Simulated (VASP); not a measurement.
# Cr2SO2 (P1) in VASP: single point with PBE+U

Aim: the single point of Cr2SO2 with PBE+U.

All numbers are computed with VASP 6.6.1; they aren't measurements. Logs are shortened: lines on timing, memory, paths and dates and some standing lists are left out, and cuts for length are marked.

**1. Starting point**

The typed cell holds 5 atoms: a = 3.524 Å, b = 3.518 Å, c = 6.010 Å, α = 90.65°, β = 91.08°, γ = 59.19°.

The cell was built by a generator and needn't be a form met in nature.

**2. Single point, PBE+U, collinear spin, twin_end start**

The input, INCAR:

```
SYSTEM = Cr2SO2
PREC = Accurate ; ENCUT = 520
EDIFF = 1E-7 ; ISMEAR = -1
SIGMA = 0.1 ; LREAL = .False.
LASPH = .True. ; NELM = 150
ALGO = Fast ; ISIF = 2
LWAVE = .False. ; LCHARG = .False.
ISPIN = 2 ; MAGMOM = 3.06 2.91 -0.34 -0.19 -0.18
LORBIT = 11 ; LMAXMIX = 4
LDAU = .True. ; LDAUTYPE = 2
LDAUL = 2 -1 -1 ; LDAUU = 1.41 0 0
LDAUJ = 0 0 0 ; LDAUPRINT = 1
GGA = PE ; NBANDS = 33
```

The input, KPOINTS:

```
Automatic mesh
0
Gamma
  6 6 3
  0 0.5 0.5
```

The input, POSCAR:

```
Cr2SO2
1.0
    1.7419800000      3.0632120000     -0.0328530000
   -1.7356190000      3.0595390000     -0.0198030000
   -0.0225600000     -0.0525570000      6.0094160000
Cr S O
2 1 2
Direct
    0.3215130000      0.3451090000      0.3034530000
    0.6681830000      0.6721080000      0.7110440000
    0.0077920000      0.9965390000      0.0013320000
    0.3459910000      0.3344860000      0.6585770000
    0.6600210000      0.6699340000      0.3743420000
```

Potentials or basis: VASP PAW PBE potentials, release 64 (Cr_pv, S, O).

On the command line:

```sh
$ cat potpaw_PBE.64/Cr_pv/POTCAR potpaw_PBE.64/S/POTCAR potpaw_PBE.64/O/POTCAR > POTCAR
$ mpirun -np 1 vasp_std > vasp.out
```

OUTCAR:

```text
SYSTEM = Cr2SO2
   PREC = Accurate
   ENCUT = 520
   EDIFF = 1E-7
   ISMEAR = -1
   LREAL = .False.
   LASPH = .True.
   NELM = 150
   ISIF = 2
   ISPIN = 2
   LORBIT = 11
   GGA = PE

 ion  position               nearest neighbor table
   1  0.322  0.345  0.303-   5 2.05   5 2.07   5 2.08   4 2.13   3 2.68   3 2.70   3 2.78   2 3.17
                             2 3.17
   2  0.668  0.672  0.711-   5 2.02   4 2.03   4 2.04   4 2.08   3 2.66   3 2.67   3 2.69   1 3.17
                             1 3.17
   3  0.008  0.997  0.001-   2 2.66   2 2.67   1 2.68   2 2.69   1 2.70   1 2.78
   4  0.346  0.334  0.659-   2 2.03   2 2.04   2 2.08   1 2.13
   5  0.660  0.670  0.374-   2 2.02   1 2.05   1 2.07   1 2.08

  LATTYP: Found a triclinic cell.
 ALAT       =     3.5240376554
 B/A-ratio  =     2.4021151509
 C/A-ratio  =     0.9981746118
 COS(alpha) =     0.0028315013
 COS(beta)  =     0.5121946907
 COS(gamma) =     0.6064300288

  Lattice vectors:

 A1 = (  -1.7419800000,  -3.0632120000,   0.0328530000)
 A2 = (  -5.1970190000,  -3.0143280000,  -5.9635130000)
 A3 = (   1.7356190000,  -3.0595390000,   0.0198030000)

Analysis of symmetry for initial positions (statically):
=====================================================================
 Subroutine PRICEL returns:
 Original cell was already a primitive cell.

 Routine SETGRP: Setting up the symmetry group for a
 triclinic supercell.

 Subroutine GETGRP returns: Found  1 space group operations
 (whereof  1 operations were pure point group operations)
 out of a pool of  2 trial point group operations.

The static configuration has the point symmetry C_1 .

Analysis of symmetry for dynamics (positions and initial velocities):
=====================================================================
 Subroutine PRICEL returns:
 Original cell was already a primitive cell.

 Routine SETGRP: Setting up the symmetry group for a
 triclinic supercell.

 Subroutine GETGRP returns: Found  1 space group operations
 (whereof  1 operations were pure point group operations)
 out of a pool of  2 trial point group operations.

The dynamic configuration has the point symmetry C_1 .

Analysis of structural, dynamic, and magnetic symmetry:
=====================================================================
 Subroutine PRICEL returns:
 Original cell was already a primitive cell.

 Routine SETGRP: Setting up the symmetry group for a
 triclinic supercell.

 Subroutine GETGRP returns: Found  1 space group operations
 (whereof  1 operations were pure point group operations)
 out of a pool of  2 trial point group operations.

The overall configuration has the point symmetry C_1 .

 Subroutine INISYM returns: Found  1 space group operations
 (whereof  1 operations are pure point group operations),
 and found     1 'primitive' translations

----------------------------------------------------------------------------------------

                                     Primitive cell

  volume of cell :      63.9719
[... 154 lines left out ...]
 -0.0043  0.0018  0.1178  0.0051  0.0012
 -0.0349 -0.0022  0.0051  0.0632  0.0008
 -0.0007 -0.0348  0.0012  0.0008  0.0853

 occupancies and eigenvectors

  o =  0.0376  v =  0.0000  0.0000  0.0000  0.0000  0.0000 -0.4827 -0.4337  0.0326 -0.6926 -0.3132      0.0000  0.0000  0.0000  0.0000  0.0000  0.0000  0.0000  0.0000  0.0000  0.0000
  o =  0.0398  v =  0.0000  0.0000  0.0000  0.0000  0.0000  0.3194 -0.6692  0.0128  0.4299 -0.5149      0.0000  0.0000  0.0000  0.0000  0.0000  0.0000  0.0000  0.0000  0.0000  0.0000
  o =  0.1074  v =  0.0000  0.0000  0.0000  0.0000  0.0000 -0.6577  0.1999 -0.4829  0.4485 -0.3052      0.0000  0.0000  0.0000  0.0000  0.0000  0.0000  0.0000  0.0000  0.0000  0.0000
  o =  0.1121  v =  0.0000  0.0000  0.0000  0.0000  0.0000  0.2057  0.5676  0.2739 -0.1548 -0.7325      0.0000  0.0000  0.0000  0.0000  0.0000  0.0000  0.0000  0.0000  0.0000  0.0000
  o =  0.1221  v =  0.0000  0.0000  0.0000  0.0000  0.0000 -0.4359 -0.0437  0.8310  0.3322  0.0843      0.0000  0.0000  0.0000  0.0000  0.0000  0.0000  0.0000  0.0000  0.0000  0.0000
  o =  0.5232  v =  0.2919 -0.0059 -0.9338 -0.2042 -0.0325  0.0000  0.0000  0.0000  0.0000  0.0000      0.0000  0.0000  0.0000  0.0000  0.0000  0.0000  0.0000  0.0000  0.0000  0.0000
  o =  0.6233  v =  0.6716  0.3051  0.3154 -0.4238 -0.4204  0.0000  0.0000  0.0000  0.0000  0.0000      0.0000  0.0000  0.0000  0.0000  0.0000  0.0000  0.0000  0.0000  0.0000  0.0000
  o =  0.6369  v = -0.4216  0.4777 -0.1659  0.2549 -0.7082  0.0000  0.0000  0.0000  0.0000  0.0000      0.0000  0.0000  0.0000  0.0000  0.0000  0.0000  0.0000  0.0000  0.0000  0.0000
  o =  0.9009  v = -0.3689  0.5986 -0.0080 -0.5748  0.4184  0.0000  0.0000  0.0000  0.0000  0.0000      0.0000  0.0000  0.0000  0.0000  0.0000  0.0000  0.0000  0.0000  0.0000  0.0000
  o =  0.9060  v =  0.3871  0.5660 -0.0312  0.6191  0.3815  0.0000  0.0000  0.0000  0.0000  0.0000      0.0000  0.0000  0.0000  0.0000  0.0000  0.0000  0.0000  0.0000  0.0000  0.0000

atom =   2  type =  1  l = 2

 onsite density matrix

spin component  1

  0.6848  0.0008 -0.0193  0.1206  0.0003
  0.0008  0.8340 -0.0073 -0.0043  0.1146
 -0.0193 -0.0073  0.4642  0.0044 -0.0127
  0.1206 -0.0043  0.0044  0.8354  0.0016
  0.0003  0.1146 -0.0127  0.0016  0.7124

spin component  2

  0.0999  0.0008  0.0063 -0.0346 -0.0013
  0.0008  0.0738  0.0017  0.0002 -0.0349
  0.0063  0.0017  0.1506 -0.0017  0.0031
 -0.0346  0.0002 -0.0017  0.0714  0.0005
 -0.0013 -0.0349  0.0031  0.0005  0.0981

 occupancies and eigenvectors

  o =  0.0481  v =  0.0000  0.0000  0.0000  0.0000  0.0000 -0.5294  0.2534  0.0099 -0.7914  0.1708      0.0000  0.0000  0.0000  0.0000  0.0000  0.0000  0.0000  0.0000  0.0000  0.0000
  o =  0.0490  v =  0.0000  0.0000  0.0000  0.0000  0.0000  0.1758  0.7738 -0.0362  0.2492  0.5540      0.0000  0.0000  0.0000  0.0000  0.0000  0.0000  0.0000  0.0000  0.0000  0.0000
  o =  0.1205  v =  0.0000  0.0000  0.0000  0.0000  0.0000 -0.6457  0.3522  0.1898  0.4447 -0.4745      0.0000  0.0000  0.0000  0.0000  0.0000  0.0000  0.0000  0.0000  0.0000  0.0000
  o =  0.1241  v =  0.0000  0.0000  0.0000  0.0000  0.0000  0.4885  0.4616 -0.0901 -0.3226 -0.6604      0.0000  0.0000  0.0000  0.0000  0.0000  0.0000  0.0000  0.0000  0.0000  0.0000
  o =  0.1521  v =  0.0000  0.0000  0.0000  0.0000  0.0000 -0.1824 -0.0002 -0.9770  0.0989 -0.0501      0.0000  0.0000  0.0000  0.0000  0.0000  0.0000  0.0000  0.0000  0.0000  0.0000
  o =  0.4611  v =  0.1115  0.0036  0.9914 -0.0479  0.0487  0.0000  0.0000  0.0000  0.0000  0.0000      0.0000  0.0000  0.0000  0.0000  0.0000  0.0000  0.0000  0.0000  0.0000  0.0000
  o =  0.6201  v =  0.8656 -0.0340 -0.1221 -0.4834  0.0314  0.0000  0.0000  0.0000  0.0000  0.0000      0.0000  0.0000  0.0000  0.0000  0.0000  0.0000  0.0000  0.0000  0.0000  0.0000
  o =  0.6438  v =  0.0489  0.5158  0.0341 -0.0129 -0.8546  0.0000  0.0000  0.0000  0.0000  0.0000      0.0000  0.0000  0.0000  0.0000  0.0000  0.0000  0.0000  0.0000  0.0000  0.0000
  o =  0.9009  v =  0.3867  0.5241 -0.0284  0.6841  0.3270  0.0000  0.0000  0.0000  0.0000  0.0000      0.0000  0.0000  0.0000  0.0000  0.0000  0.0000  0.0000  0.0000  0.0000  0.0000
  o =  0.9049  v = -0.2938  0.6769 -0.0153 -0.5439  0.3993  0.0000  0.0000  0.0000  0.0000  0.0000      0.0000  0.0000  0.0000  0.0000  0.0000  0.0000  0.0000  0.0000  0.0000  0.0000

 number of electron      42.0000003 magnetization       6.0000250

 Free energy of the ion-electron system (eV)
  ---------------------------------------------------
  ext. energy  EPLUGINS =         0.00000000
  ---------------------------------------------------
  free energy    TOTEN  =       -36.90515180 eV

  energy without entropy =      -36.82878698  energy(sigma->0) =      -36.86696939

 E-fermi :   6.4661     XC(G=0): -11.2459

 val. band max:        6.4636965422   @ k =   0.1667   0.2500   0.1667
 cond. band min:       6.4677922308   @ k =   0.1667  -0.2500   0.1667
 fundamental gap:      0.0040956886
 Fermi energy:         6.4661150217

 spin component 1

 k-point     1 :      -0.0000    0.0833    0.1667
  band No.  band energies     occupation
      1     -38.2770      1.00000
      2     -38.2274      1.00000
      3     -38.2057      1.00000
      4     -38.1950      1.00000
      5     -38.1827      1.00000
      6     -38.1497      1.00000
[... 1721 lines left out ...]
     32      16.2788      0.00000
     33      16.8478      0.00000

 [... further k-points ...]

------------------------ aborting loop because EDIFF is reached ----------------------------------------

  FORCE on cell =-STRESS in cart. coord.  units (eV):
  Direction    XX          YY          ZZ          XY          YZ          ZX
  --------------------------------------------------------------------------------------
  -------------------------------------------------------------------------------------
  Total       -2.2350007     -2.7988174     -1.5194861     -0.0465360      0.5398925      0.0935708
  in kB      -55.9756450    -70.0964463    -38.0555648     -1.1654942     13.5216193      2.3434837
  external PRESSURE =     -54.7092187 kB  Pullay stress =       0.0000000 kB

 VOLUME and BASIS-vectors are now :
 -----------------------------------------------------------------------------
  energy-cutoff  :      520.00
  volume of cell :       63.97
      direct lattice vectors                 reciprocal lattice vectors
     1.741980000  3.063212000 -0.032853000     0.287391908  0.163048244  0.002504884
    -1.735619000  3.059539000 -0.019803000    -0.287726222  0.163627216  0.000350891
    -0.022560000 -0.052557000  6.009416000     0.000622996  0.001430577  0.166420371

 POSITION                                       TOTAL-FORCE (eV/Angst)
 -----------------------------------------------------------------------------------
     -0.04575      2.02479      1.80618         0.018115     -0.005423     -0.811471
     -0.01860      4.06576      4.23770         0.068673      0.034630      1.289753
     -1.71607      3.07275     -0.01199         0.036852      0.036839      0.431740
      0.00731      2.04860      3.93967        -0.187159     -0.135624     -1.486470
     -0.02145      4.05180      2.21463         0.063518      0.069578      0.576448
 -----------------------------------------------------------------------------------
    total drift:                               -0.000193     -0.000358      0.000114

  FREE ENERGIE OF THE ION-ELECTRON SYSTEM (eV)
  ---------------------------------------------------
  free  energy   TOTEN  =       -36.9051518029 eV

  energy  without entropy=      -36.8287869808  energy(sigma->0) =      -36.86696939

 total charge

# of ion       s       p       d       tot
------------------------------------------
    1        0.234   6.217   3.986  10.437
    2        0.251   6.244   3.999  10.494
    3        1.356   2.334   0.000   3.690
    4        1.574   3.416   0.000   4.990
    5        1.572   3.423   0.000   4.996
--------------------------------------------------
tot          4.987  21.634   7.984  34.606

 magnetization (x)

# of ion       s       p       d       tot
------------------------------------------
    1        0.039   0.035   3.164   3.238
    2        0.036   0.035   3.031   3.102
    3        0.008  -0.260   0.000  -0.252
    4        0.006  -0.164   0.000  -0.158
    5        0.006  -0.159   0.000  -0.153
--------------------------------------------------
tot          0.095  -0.513   6.195   5.778
```

Run time: 4.3 min. Hardware: 1 thread of AMD EPYC 9R45 (Zen 5), shared host; peak memory 0.29 GiB.

Results:

| Item | Value |
| --- | --- |
| Free energy | -36.9052 eV |
| Pressure | -5.5 GPa |
| Largest force | 1.504 eV/Å |
| Band gap on the k mesh | none (metal or under the smearing width) |
| Net moment | 6.00 μB per cell |
| Site moments | Cr +3.24, +3.10; S -0.25; O -0.16, -0.15 μB |
| Valence electrons inside the program's atomic spheres | Cr 10.44, 10.49; S 3.69; O 4.99, 5.00 |

Forces in eV/Å, atoms in the order of the input:
```
Cr   0.018 -0.005 -0.811
Cr   0.069  0.035  1.290
S    0.037  0.037  0.432
O   -0.187 -0.136 -1.486
O    0.064  0.070  0.576
```

Stress tensor (GPa, compression positive):
```
-5.60 -0.12  0.23
-0.12 -7.01  1.35
 0.23  1.35 -3.81
```

Eigenvalues of the final occupation matrices:
```
    site  spin  trace               eigenvalues
site 1 d     1   3.59  0.52 0.62 0.64 0.90 0.91
site 1 d     2   0.42  0.04 0.04 0.11 0.11 0.12
site 2 d     1   3.53  0.46 0.62 0.64 0.90 0.90
site 2 d     2   0.49  0.05 0.05 0.12 0.12 0.15
```

Caveat: forces of over 1 eV/Å show positions far from the minimum, so gaps and moduli don't describe the material at rest. The state reached can hang on the start; a lower one may exist.
